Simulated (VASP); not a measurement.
# ZnP (Pm-3m) in VASP: settings compared

Aim: see how the results for ZnP move with the level of theory and the settings. Levels: AM05, PW91, r2SCAN, SCAN. Tasks: band structure.

All numbers are computed with VASP 6.6.1; they aren't measurements. Logs are shortened: lines on timing, memory, paths and dates and some standing lists are left out, and cuts for length are marked.

### 1 Starting point

The structure is cubic, space group Pm-3m (No. 221). The conventional cell has a = 3.419 Å, b = 3.419 Å, c = 3.419 Å, α = 90.00°, β = 90.00°, γ = 90.00°. Zn (site symmetry m-3m) has 8 P at 2.96 Å as nearest neighbours. P (site symmetry m-3m) is surrounded by 8 Zn at 2.96 Å.

The cell was built by a generator and needn't be a form met in nature.

### 2 Band structure, AM05

The input, INCAR:

```
SYSTEM = ZnP
ALGO = Normal
EDIFF = 1E-6
ENCUT = 520
GGA = AM
ISIF = 2
ISMEAR = -1
LASPH = .TRUE.
LCHARG = .FALSE.
LREAL = .FALSE.
LWAVE = .FALSE.
NBANDS = 16
NELM = 80
PREC = Accurate
SIGMA = 0.05
```

The input, KPOINTS:

```
k-points
0
G
  8 8 8
  0 0 0
```

The input, POSCAR:

```
ZnP
1.0
    3.4193851600      0.0000000000      0.0000000000
    0.0000000000      3.4193851600      0.0000000000
    0.0000000000      0.0000000000      3.4193851600
Zn P
1 1
Direct
    0.0000000000      0.0000000000      0.0000000000
    0.5000000000      0.5000000000      0.5000000000
```

The input, KPOINTS_OPT:

```
path GXMGRX,MR
15
line-mode
reciprocal
 0.0000000000  0.0000000000  0.0000000000  G
 0.0000000000  0.5000000000  0.0000000000  X

 0.0000000000  0.5000000000  0.0000000000  X
 0.5000000000  0.5000000000  0.0000000000  M

 0.5000000000  0.5000000000  0.0000000000  M
 0.0000000000  0.0000000000  0.0000000000  G

 0.0000000000  0.0000000000  0.0000000000  G
 0.5000000000  0.5000000000  0.5000000000  R

 0.5000000000  0.5000000000  0.5000000000  R
 0.0000000000  0.5000000000  0.0000000000  X

 0.5000000000  0.5000000000  0.0000000000  M
 0.5000000000  0.5000000000  0.5000000000  R
```

Potentials or basis: VASP PAW PBE potentials, release 64 (Zn, P).

Command:

```bash
> cat potpaw_PBE.64/Zn/POTCAR potpaw_PBE.64/P/POTCAR > POTCAR
> mpirun -np 1 vasp_std > vasp.out
```

OUTCAR:

```text
SYSTEM = ZnP
   EDIFF = 1E-6
   ENCUT = 520
   GGA = AM
   ISIF = 2
   ISMEAR = -1
   LASPH = .TRUE.
   LREAL = .FALSE.
   NELM = 80
   PREC = Accurate

 ion  position               nearest neighbor table
   1  0.000  0.000  0.000-   2 2.96   2 2.96   2 2.96   2 2.96   2 2.96   2 2.96   2 2.96   2 2.96

   2  0.500  0.500  0.500-   1 2.96   1 2.96   1 2.96   1 2.96   1 2.96   1 2.96   1 2.96   1 2.96

  LATTYP: Found a simple cubic cell.
 ALAT       =     3.4193851600

  Lattice vectors:

 A1 = (   3.4193851600,   0.0000000000,   0.0000000000)
 A2 = (   0.0000000000,   3.4193851600,   0.0000000000)
 A3 = (   0.0000000000,   0.0000000000,   3.4193851600)

Analysis of symmetry for initial positions (statically):
=====================================================================
 Subroutine PRICEL returns:
 Original cell was already a primitive cell.

 Routine SETGRP: Setting up the symmetry group for a
 simple cubic supercell.

 Subroutine GETGRP returns: Found 48 space group operations
 (whereof 48 operations were pure point group operations)
 out of a pool of 48 trial point group operations.

The static configuration has the point symmetry O_h .

Analysis of symmetry for dynamics (positions and initial velocities):
=====================================================================
 Subroutine PRICEL returns:
 Original cell was already a primitive cell.

 Routine SETGRP: Setting up the symmetry group for a
 simple cubic supercell.

 Subroutine GETGRP returns: Found 48 space group operations
 (whereof 48 operations were pure point group operations)
 out of a pool of 48 trial point group operations.

The dynamic configuration has the point symmetry O_h .

 Subroutine INISYM returns: Found 48 space group operations
 (whereof 48 operations are pure point group operations),
 and found     1 'primitive' translations

----------------------------------------------------------------------------------------

                                     Primitive cell

  volume of cell :      39.9801

  direct lattice vectors                    reciprocal lattice vectors
     3.419385160  0.000000000  0.000000000     0.292450237  0.000000000  0.000000000
     0.000000000  3.419385160  0.000000000     0.000000000  0.292450237  0.000000000
     0.000000000  0.000000000  3.419385160     0.000000000  0.000000000  0.292450237

  length of vectors
     3.419385160  3.419385160  3.419385160     0.292450237  0.292450237  0.292450237

  position of ions in fractional coordinates (direct lattice)
     0.000000000  0.000000000  0.000000000
     0.500000000  0.500000000  0.500000000

  ion indices of the primitive-cell ions
   primitive index   ion index
                 1           1
                 2           2

----------------------------------------------------------------------------------------

 KPOINTS: k-points

Automatic generation of k-mesh.
 Grid dimensions read from file:
 generate k-points for:    8    8    8

 Generating k-lattice:

  Cartesian coordinates                     Fractional coordinates (reciprocal lattice)
     0.036556280  0.000000000  0.000000000     0.125000000  0.000000000  0.000000000
     0.000000000  0.036556280  0.000000000     0.000000000  0.125000000  0.000000000
     0.000000000  0.000000000  0.036556280     0.000000000  0.000000000  0.125000000

  Length of vectors
     0.036556280  0.036556280  0.036556280

  Shift w.r.t. Gamma in fractional coordinates (k-lattice)
     0.000000000  0.000000000  0.000000000

 Subroutine IBZKPT returns following result:
 ===========================================

 Found     35 irreducible k-points:

 Following reciprocal coordinates:
            Coordinates               Weight
  0.000000  0.000000  0.000000      1.000000
  0.125000  0.000000  0.000000      6.000000
  0.250000  0.000000  0.000000      6.000000
  0.375000  0.000000  0.000000      6.000000
  0.500000  0.000000  0.000000      3.000000
  0.125000  0.125000  0.000000     12.000000
[... 16 lines left out ...]
  0.375000  0.375000  0.125000     24.000000
  0.500000  0.375000  0.125000     24.000000
 [... further k-points ...]
   k-points           NKPTS =     35   k-points in BZ     NKDIM =     35   number of bands    NBANDS=     16
   number of dos      NEDOS =    301   number of ions     NIONS =      2
   total plane-waves  NPLWV =  21952
   dimension x,y,z NGX =    28 NGY =   28 NGZ =   28
   dimension x,y,z NGXF=    56 NGYF=   56 NGZF=   56
   ions per type =               1   1
   NGX,Y,Z   is equivalent  to a cutoff of  13.61, 13.61, 13.61 a.u.
   NGXF,Y,Z  is equivalent  to a cutoff of  27.23, 27.23, 27.23 a.u.
 SYSTEM =  ZnP
   PREC   = accura    normal or accurate (medium, high low for compatibility)
   ISTART =      0    job   : 0-new  1-cont  2-samecut
   ICHARG =      2    charge: 1-file 2-atom 10-const
   ISPIN  =      1    spin polarized calculation?
   LNONCOLLINEAR =      F non collinear calculations
   LSORBIT =      F    spin-orbit coupling
   LASPH  =      T    aspherical Exc in radial PAW
   ENCUT  =  520.0 eV  38.22 Ry    6.18 a.u.   6.36  6.36  6.36*2*pi/ulx,y,z
   NELM   =     80;   NELMIN=  2; NELMDL= -5     # of ELM steps
   EDIFF  = 0.1E-05   stopping-criterion for ELM
   LREAL  =      F    real-space projection
   EDIFFG = 0.1E-04   stopping-criterion for IOM
   NSW    =      0    number of steps for IOM
   IBRION =     -1    ionic relax: 0-MD 1-quasi-New 2-CG
   NFREE  =      0    steps in history (QN), initial steepest desc. (CG)
   ISIF   =      2    stress and relaxation
   ISYM   =      2    0-nonsym 1-usesym 2-fastsym
   POTIM  = 0.5000    time-step for ionic-motion
   TEBEG  =    0.0;   TEEND  =   0.0 temperature during run
   PSTRESS=    0.0 pullay stress
   NELECT =      17.0000    total number of electrons
   NUPDOWN=      -1.0000    fix difference up-down
   EMIN   =  10.00;   EMAX   =-10.00  energy-range for DOS
   EFERMI =   0.00;   METHOD = LEGACY
   ISMEAR =    -1;   SIGMA  =   0.05  broadening in eV -4-tet -1-fermi 0-gaus
   EFERMI_NEDOS =   21; number of points for ismear=-14 and -15
   IALGO  =     38    algorithm
   IMIX   =      4    mixing-type and parameters
     AMIX     =   0.40;   BMIX     =  1.00
     AMIX_MAG =   1.60;   BMIX_MAG =  1.00
  volume/ion in A,a.u.               =      19.99       134.90
  Fermi-wavevector in a.u.,A,eV,Ry     =   1.231052  2.326351 20.619485  1.515489
  Thomas-Fermi vector in A             =   2.365877
   LORBIT       =      0    0 simple, 1 ext, 2 COOP (PROOUT), +10 PAW based schemes
   GGA     = AM    functional components
   LHFCALC =     F    Hartree Fock is set to
   AEXX    =    0.0000 exact exchange contribution
   IVDW    =     0    specifies the selected vdW correction
   LEPSILON=     F    determine dielectric tensor
   LRPA    =     F    only Hartree local field effects (RPA)
 non-spin polarized calculation
  energy-cutoff  :      520.00
  volume of cell :       39.98
 maximum number of plane-waves:      1108
 NGX is ok and might be reduce to    28
   NGX = 13   NGY = 13   NGZ = 13

 number of electron      16.9999993 magnetization

 Free energy of the ion-electron system (eV)
  ---------------------------------------------------
  ext. energy  EPLUGINS =         0.00000000
  ---------------------------------------------------
  free energy    TOTEN  =        -5.51372631 eV

  energy without entropy =       -5.50515572  energy(sigma->0) =       -5.50944102

 E-fermi :   3.3240     XC(G=0): -10.2384

 val. band max:        3.3097039752   @ k =   0.5000   0.1250   0.0000
 cond. band min:       3.3362960198   @ k =   0.1250   0.0000   0.0000
 fundamental gap:      0.0265920446
 Fermi energy:         3.3239866366

 k-point     1 :       0.0000    0.0000    0.0000
  band No.  band energies     occupation
      1      -8.3681      2.00000
      2      -3.5580      2.00000
      3      -3.5580      2.00000
      4      -3.3165      2.00000
      5      -3.3165      2.00000
      6      -3.3165      2.00000
[... 8 lines left out ...]
     15      14.0853      0.00000
     16      16.9639      0.00000

 k-point     2 :       0.1250    0.0000    0.0000
  band No.  band energies     occupation
      1      -8.2134      2.00000
      2      -3.5524      2.00000
      3      -3.5416      2.00000
      4      -3.3355      2.00000
      5      -3.3355      2.00000
      6      -3.3147      2.00000
[... 8 lines left out ...]
     15      13.4385      0.00000
     16      17.0472      0.00000

 k-point     3 :       0.2500    0.0000    0.0000
  band No.  band energies     occupation
      1      -7.7767      2.00000
      2      -3.5387      2.00000
      3      -3.5220      2.00000
      4      -3.3803      2.00000
      5      -3.3803      2.00000
      6      -3.3103      2.00000
[... 8 lines left out ...]
     15      13.7023      0.00000
     16      16.2575      0.00000

 k-point     4 :       0.3750    0.0000    0.0000
  band No.  band energies     occupation
      1      -7.1861      2.00000
      2      -3.6040      2.00000
      3      -3.5250      2.00000
      4      -3.4235      2.00000
      5      -3.4235      2.00000
      6      -3.3060      2.00000
[... 8 lines left out ...]
     15      14.5453      0.00000
     16      16.5158      0.00000
[... 324 lines left out ...]
 k-point    22 :       0.5000    0.2500    0.1250
  band No.  band energies     occupation
      1      -6.3439      2.00000
      2      -3.4995      2.00000
      3      -3.4861      2.00000
      4      -3.4170      2.00000
      5      -3.3427      2.00000
      6      -3.2553      2.00000
[... 8 lines left out ...]
     15      14.5064      0.00000
     16      15.3541      0.00000

 k-point    23 :       0.3750    0.3750    0.1250
  band No.  band energies     occupation
      1      -6.2070      2.00000
      2      -3.4968      2.00000
      3      -3.4348      2.00000
      4      -3.4289      2.00000
      5      -3.2859      2.00000
      6      -3.2041      2.00000
[... 8 lines left out ...]
     15      15.2092      0.00000
     16      15.2468      0.00000

 k-point    24 :       0.5000    0.3750    0.1250
  band No.  band energies     occupation
      1      -6.0137      2.00000
      2      -3.4649      2.00000
      3      -3.4634      2.00000
      4      -3.4215      2.00000
      5      -3.2575      2.00000
      6      -3.1137      2.00000
[... 8 lines left out ...]
     15      14.9916      0.00000
     16      15.3498      0.00000

 [... further k-points ...]
[... 5 lines left out ...]
  --------------------------------------------------------------------------------------
  -------------------------------------------------------------------------------------
  Total       -3.7155801     -3.7155801     -3.7155801      0.0000000      0.0000000      0.0000000
  in kB     -148.8994678   -148.8994678   -148.8994678      0.0000000      0.0000000      0.0000000
  external PRESSURE =    -148.8994678 kB  Pullay stress =       0.0000000 kB

 VOLUME and BASIS-vectors are now :
 -----------------------------------------------------------------------------
  energy-cutoff  :      520.00
  volume of cell :       39.98
      direct lattice vectors                 reciprocal lattice vectors
     3.419385160  0.000000000  0.000000000     0.292450237  0.000000000  0.000000000
     0.000000000  3.419385160  0.000000000     0.000000000  0.292450237  0.000000000
     0.000000000  0.000000000  3.419385160     0.000000000  0.000000000  0.292450237

 POSITION                                       TOTAL-FORCE (eV/Angst)
 -----------------------------------------------------------------------------------
      0.00000      0.00000      0.00000         0.000000      0.000000      0.000000
      1.70969      1.70969      1.70969         0.000000      0.000000      0.000000
 -----------------------------------------------------------------------------------
    total drift:                               -0.000000      0.000000     -0.000000

  FREE ENERGIE OF THE ION-ELECTRON SYSTEM (eV)
  ---------------------------------------------------
  free  energy   TOTEN  =        -5.5137263084 eV

  energy  without entropy=       -5.5051557250  energy(sigma->0) =       -5.50944102
```

Run time: 26 s. Hardware: 1 thread of Intel Xeon Platinum 8488C (Sapphire Rapids), shared host; peak memory 0.17 GiB.

What came out:

```
Free energy             : -5.5137 eV
Pressure                : -14.9 GPa
Band gap along the path : none (metal or under the smearing width)
```

Levels at the corners of the path, in eV from the Fermi level:
| point | band 5 | band 6 | band 7 | band 8 | band 9 | band 10 | band 11 | band 12 | band 13 | band 14 |
| --- | --- | --- | --- | --- | --- | --- | --- | --- | --- | --- |
| Γ | -6.64 | -6.64 | -0.23 | -0.14 | -0.14 | -0.14 | 5.45 | 5.45 | 10.76 | 10.76 |
| X | -6.77 | -6.63 | -5.74 | 1.21 | 1.21 | 3.85 | 4.39 | 6.27 | 6.27 | 6.91 |
| X | -6.77 | -6.63 | -5.74 | 1.21 | 1.21 | 3.85 | 4.39 | 6.27 | 6.27 | 6.91 |
| M | -6.54 | -6.28 | -3.96 | -3.96 | -1.94 | 1.67 | 7.82 | 7.82 | 8.37 | 9.62 |
| M | -6.54 | -6.28 | -3.96 | -3.96 | -1.94 | 1.67 | 7.82 | 7.82 | 8.37 | 9.62 |
| Γ | -6.64 | -6.64 | -0.23 | -0.14 | -0.14 | -0.14 | 5.45 | 5.45 | 10.76 | 10.76 |
| Γ | -6.64 | -6.64 | -0.23 | -0.14 | -0.14 | -0.14 | 5.45 | 5.45 | 10.76 | 10.76 |
| R | -6.54 | -6.54 | -1.70 | -1.70 | -1.70 | 1.09 | 1.20 | 1.20 | 1.20 | 17.54 |
| R | -6.54 | -6.54 | -1.70 | -1.70 | -1.70 | 1.09 | 1.20 | 1.20 | 1.20 | 17.54 |
| X | -6.77 | -6.63 | -5.74 | 1.21 | 1.21 | 3.85 | 4.39 | 6.27 | 6.27 | 6.91 |
| M | -6.54 | -6.28 | -3.96 | -3.96 | -1.94 | 1.67 | 7.82 | 7.82 | 8.37 | 9.62 |
| R | -6.54 | -6.54 | -1.70 | -1.70 | -1.70 | 1.09 | 1.20 | 1.20 | 1.20 | 17.54 |

Caveat: the PAW data sets were made with another functional, which shifts forces and pressure a little.

### 3 Band structure, PW91

Edit INCAR of step 2 so:

```diff
@@ -4,3 +4,3 @@
 ENCUT = 520
-GGA = AM
+GGA = 91
 ISIF = 2
```

KPOINTS is that of step 2.

POSCAR is that of step 2.

KPOINTS_OPT is that of step 2.

Potentials or basis: VASP PAW PBE potentials, release 64 (Zn, P).

Command:

```bash
> cat potpaw_PBE.64/Zn/POTCAR potpaw_PBE.64/P/POTCAR > POTCAR
> mpirun -np 1 vasp_std > vasp.out
```

OUTCAR:

```text
SYSTEM = ZnP
   EDIFF = 1E-6
   ENCUT = 520
   GGA = 91
   ISIF = 2
   ISMEAR = -1
   LASPH = .TRUE.
   LREAL = .FALSE.
   NELM = 80
   PREC = Accurate

 ion  position               nearest neighbor table
   1  0.000  0.000  0.000-   2 2.96   2 2.96   2 2.96   2 2.96   2 2.96   2 2.96   2 2.96   2 2.96

   2  0.500  0.500  0.500-   1 2.96   1 2.96   1 2.96   1 2.96   1 2.96   1 2.96   1 2.96   1 2.96

  LATTYP: Found a simple cubic cell.
 ALAT       =     3.4193851600

  Lattice vectors:

[... 627 lines left out ...]
      3      -3.5007      2.00000
      4      -3.4623      2.00000
      5      -3.3013      2.00000
      6      -3.1596      2.00000
[... 8 lines left out ...]
     15      15.0345      0.00000
     16      15.3886      0.00000

 [... further k-points ...]
[... 5 lines left out ...]
  --------------------------------------------------------------------------------------
  -------------------------------------------------------------------------------------
  Total       -2.8992187     -2.8992187     -2.8992187     -0.0000000      0.0000000     -0.0000000
  in kB     -116.1843142   -116.1843142   -116.1843142     -0.0000000      0.0000000     -0.0000000
  external PRESSURE =    -116.1843142 kB  Pullay stress =       0.0000000 kB

 VOLUME and BASIS-vectors are now :
 -----------------------------------------------------------------------------
  energy-cutoff  :      520.00
  volume of cell :       39.98
      direct lattice vectors                 reciprocal lattice vectors
     3.419385160  0.000000000  0.000000000     0.292450237  0.000000000  0.000000000
     0.000000000  3.419385160  0.000000000     0.000000000  0.292450237  0.000000000
     0.000000000  0.000000000  3.419385160     0.000000000  0.000000000  0.292450237

 POSITION                                       TOTAL-FORCE (eV/Angst)
 -----------------------------------------------------------------------------------
      0.00000      0.00000      0.00000         0.000000      0.000000      0.000000
      1.70969      1.70969      1.70969         0.000000      0.000000      0.000000
 -----------------------------------------------------------------------------------
    total drift:                               -0.000000      0.000000     -0.000000

  FREE ENERGIE OF THE ION-ELECTRON SYSTEM (eV)
  ---------------------------------------------------
  free  energy   TOTEN  =        -5.2562864447 eV

  energy  without entropy=       -5.2475468552  energy(sigma->0) =       -5.25191665
```

stdout:

```text
POSCAR found type information on POSCAR ZnP
 POSCAR found :  2 types and       2 ions
 scaLAPACK will be used
 -----------------------------------------------------------------------------
|                                                                             |
|                                                                             |
|     You enforced a specific xc type in the INCAR file but a different       |
|     I HOPE YOU KNOW WHAT YOU ARE DOING!                                     |
|                                                                             |
 -----------------------------------------------------------------------------

 LDA part: xc-table for (Slater(with rela. corr.)+CA(PZ))
 , standard interpolation
 POSCAR, INCAR and KPOINTS ok, starting setup
 FFT: planning ... GRIDC
 FFT: planning ... GRID_SOFT
 FFT: planning ... GRID
 WAVECAR not read
 entering main loop
 Start KPOINTS_OPT (optional k-point list driver)
k-point batch [1-35\90]
k-point batch [36-70\90]
k-point batch [71-90\90]
```

Wall time 24 s (1 thread of Intel Xeon Platinum 8488C (Sapphire Rapids), shared host); peak memory 0.17 GiB.

What came out:

```yaml
Free_energy: -5.2563 eV
Pressure: -11.6 GPa
Band_gap_along_the_path: none (metal or under the smearing width)
```

Levels at the corners of the path, in eV from the Fermi level:
```
point  band 6  band 7  band 8  band 9  band 10  band 11  band 12  band 13
    Γ   -6.69   -0.26   -0.15   -0.15    -0.15     5.60     5.60    10.73
    X   -6.68   -5.73    1.18    1.18     3.92     4.34     6.30     6.30
    X   -6.68   -5.73    1.18    1.18     3.92     4.34     6.30     6.30
    M   -6.34   -3.91   -3.91   -1.93     1.62     7.86     7.86     8.47
    M   -6.34   -3.91   -3.91   -1.93     1.62     7.86     7.86     8.47
    Γ   -6.69   -0.26   -0.15   -0.15    -0.15     5.60     5.60    10.73
    Γ   -6.69   -0.26   -0.15   -0.15    -0.15     5.60     5.60    10.73
    R   -6.59   -1.69   -1.69   -1.69     1.03     1.30     1.30     1.30
    R   -6.59   -1.69   -1.69   -1.69     1.03     1.30     1.30     1.30
    X   -6.68   -5.73    1.18    1.18     3.92     4.34     6.30     6.30
    M   -6.34   -3.91   -3.91   -1.93     1.62     7.86     7.86     8.47
    R   -6.59   -1.69   -1.69   -1.69     1.03     1.30     1.30     1.30
```

Caveat: the PAW data sets were made with another functional, which shifts forces and pressure a little.

[end of part 1 of 2]
